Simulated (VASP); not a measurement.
VASP runs on Tc3N (space group P-6m2) share one base input (PBEsol GGA, plane waves, VASP's PBE PAW potentials (set 64)) and change the settings named in each case.

### POSCAR
```
Tc3N
1
    2.7977900000     0.0000000000     0.0000000000
   -1.3988950000     2.4229570000     0.0000000000
    0.0000000000     0.0000000000     7.0393400000
Tc N
3 1
Direct
  0.0000000000   0.0000000000   0.5000000000
  0.6666670000   0.3333330000   0.8033300000
  0.6666670000   0.3333330000   0.1966700000
  0.0000000000   0.0000000000   0.0000000000
```

KPOINTS:
```
Automatic mesh
0
Gamma
14 14 5
0 0 0
```

### INCAR
```
SYSTEM = Tc3N
PREC = Accurate
ENCUT = 400
EDIFF = 1E-6
NELM = 100
ALGO = Normal
LREAL = .FALSE.
LASPH = .TRUE.
ISMEAR = 0
SIGMA = 0.05
GGA = PS
LMAXMIX = 4
LWAVE = .FALSE.
LCHARG = .FALSE.
ISIF = 2
```

POTCAR, in this order: Tc_pv N (PBE.64 set). Program: vasp_std.

```json
[
 {"change": "base run", "E(σ→0) (eV/atom)": "-10.8350", "pressure (GPa)": "-9.14", "largest force (eV/Å)": "0.209", "−TS (eV)": "-0.0031"},
 {"change": "GGA removed, POTCAR Tc_pv N (LDA.64 set)", "E(σ→0) (eV/atom)": "-11.3253", "pressure (GPa)": "?", "largest force (eV/Å)": "?", "−TS (eV)": "?"},
 {"change": "GGA_COMPAT = .FALSE., LNONCOLLINEAR = .TRUE., LSORBIT = .TRUE., MAGMOM = 0.0 0.0 0.0 0.0 0.0 0.0 0.0 0.0 0.0 0.0 0.0 0.0, program vasp_ncl", "E(σ→0) (eV/atom)": "-10.9054", "pressure (GPa)": "?", "largest force (eV/Å)": "?", "−TS (eV)": "-0.0031"},
 {"change": "KPOINTS 4×4×2 Γ-centred mesh", "E(σ→0) (eV/atom)": "-10.8096", "pressure (GPa)": "-8.46", "largest force (eV/Å)": "0.221", "−TS (eV)": "-0.0139"}
]
```

Question: Some entries are withheld; supply them.

Answer: 
- GGA removed, POTCAR Tc_pv N (LDA.64 set), pressure (GPa): -14.25
- GGA removed, POTCAR Tc_pv N (LDA.64 set), largest force (eV/Å): 0.301
- GGA removed, POTCAR Tc_pv N (LDA.64 set), −TS (eV): -0.0030
- GGA_COMPAT = .FALSE., LNONCOLLINEAR = .TRUE., LSORBIT = .TRUE., MAGMOM = 0.0 0.0 0.0 0.0 0.0 0.0 0.0 0.0 0.0 0.0 0.0 0.0, program vasp_ncl, pressure (GPa): -8.97
- GGA_COMPAT = .FALSE., LNONCOLLINEAR = .TRUE., LSORBIT = .TRUE., MAGMOM = 0.0 0.0 0.0 0.0 0.0 0.0 0.0 0.0 0.0 0.0 0.0 0.0, program vasp_ncl, largest force (eV/Å): 0.204

Energies of different potentials or functionals have different zeros.  At 400 eV the pressure can carry a Pulay error.

Left out are runs that ran out of time, are held back, or changed the cell or the kind of run, fixed moments of cells without a moment, rows past the twelfth, gaps on odd meshes, pressures of charged cells and columns that move by less than the noise.

The structure comes from a computed database's Tc3N entry (P-6m2); how it stands against other phases isn't given here. The cell was not relaxed at this level, forces remain on its atoms. VASP warned that the highest band is occupied, so more bands are needed.
